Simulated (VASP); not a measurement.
VASP input:

File KPOINTS:
```
Automatic mesh
0
Gamma
6 6 6
0 0 0
```

### INCAR
```
SYSTEM = Al3Sc
PREC = Accurate
ENCUT = 400
EDIFF = 1E-6
NELM = 100
ALGO = Normal
LREAL = .FALSE.
LASPH = .TRUE.
ISMEAR = 1
SIGMA = 0.1
GGA = PE
LMAXMIX = 4
LWAVE = .FALSE.
LCHARG = .FALSE.
ISIF = 2
```

### POSCAR
```
Al3Sc
1
    4.1000000000     0.0000000000     0.0000000000
    0.0000000000     4.1000000000     0.0000000000
    0.0000000000     0.0000000000     4.1000000000
Sc Al
1 3
Cartesian
  0.0000000000   0.0000000000   0.0000000000
  0.0000000000   0.5000000000   0.5000000000
  0.5000000000   0.0000000000   0.5000000000
  0.5000000000   0.5000000000   0.0000000000
```

POTCAR, in this order: Sc_sv Al (PBE.64 set). Program: vasp_std.

Output

File standard output:
```
 POSCAR found type information on POSCAR ScAl
 POSCAR found :  2 types and       4 ions
 Reading from existing POTCAR
 Reading from existing POTCAR
 LDA part: xc-table for (Slater+PW92), standard interpolation

 -----------------------------------------------------------------------------
|                                                                             |
|           W    W    AA    RRRRR   N    N  II  N    N   GGGG   !!!           |
|           W    W   A  A   R    R  NN   N  II  NN   N  G    G  !!!           |
|           W    W  A    A  R    R  N N  N  II  N N  N  G       !!!           |
|           W WW W  AAAAAA  RRRRR   N  N N  II  N  N N  G  GGG   !            |
|           WW  WW  A    A  R   R   N   NN  II  N   NN  G    G                |
|           W    W  A    A  R    R  N    N  II  N    N   GGGG   !!!           |
|                                                                             |
|     The distance between some ions is very small. Please check the          |
|     nearest-neighbor list in the OUTCAR file.                               |
|     I HOPE YOU KNOW WHAT YOU ARE DOING!                                     |
|                                                                             |
 -----------------------------------------------------------------------------

 POSCAR, INCAR and KPOINTS ok, starting setup
 WAVECAR not read
 entering main loop
       N       E                     dE             d eps       ncg     rms          rms(c)
DAV:   1     0.252557588859E+03    0.25256E+03   -0.17812E+04   986   0.177E+03
DAV:   2     0.370317279979E+02   -0.21553E+03   -0.21443E+03   904   0.632E+02

 -----------------------------------------------------------------------------
|                                                                             |
|     EEEEEEE  RRRRRR   RRRRRR   OOOOOOO  RRRRRR      ###     ###     ###     |
|     E        R     R  R     R  O     O  R     R     ###     ###     ###     |
|     E        R     R  R     R  O     O  R     R     ###     ###     ###     |
|     EEEEE    RRRRRR   RRRRRR   O     O  RRRRRR       #       #       #      |
|     E        R   R    R   R    O     O  R   R                               |
|     E        R    R   R    R   O     O  R    R      ###     ###     ###     |
|     EEEEEEE  R     R  R     R  OOOOOOO  R     R     ###     ###     ###     |
|                                                                             |
|     EDDAV: Call to ZHEGV failed. Returncode = 11 2 12                       |
|                                                                             |
|       ---->  I REFUSE TO CONTINUE WITH THIS SICK JOB ... BYE!!! <----       |
|                                                                             |
 -----------------------------------------------------------------------------
```

Problem. From input and log, find the fault in this run and mend it.

Solution. The cause: fractional coordinates stand under the word Cartesian. VASP stops with an error: EDDAV: Call to ZHEGV failed. Returncode = 11 2 12 ----> I REFUSE TO CONTINUE WITH THIS SICK JOB ... BYE!!! <---- To mend it, correct POSCAR.
### POSCAR
```
Al3Sc
1
    4.1000000000     0.0000000000     0.0000000000
    0.0000000000     4.1000000000     0.0000000000
    0.0000000000     0.0000000000     4.1000000000
Sc Al
1 3
Direct
  0.0000000000   0.0000000000   0.0000000000
  0.0000000000   0.5000000000   0.5000000000
  0.5000000000   0.0000000000   0.5000000000
  0.5000000000   0.5000000000   0.0000000000
```
The mended run (PBE GGA, plane waves, VASP's PBE PAW potentials (set 64)) converges, and its OSZICAR ends with
```
   1 F= -.19281775E+02 E0= -.19281325E+02  d E =-.135036E-02
```

The compound is Al3Sc in the L1_2 structure. The cell was not relaxed at this level, atoms are displaced from their ideal sites.
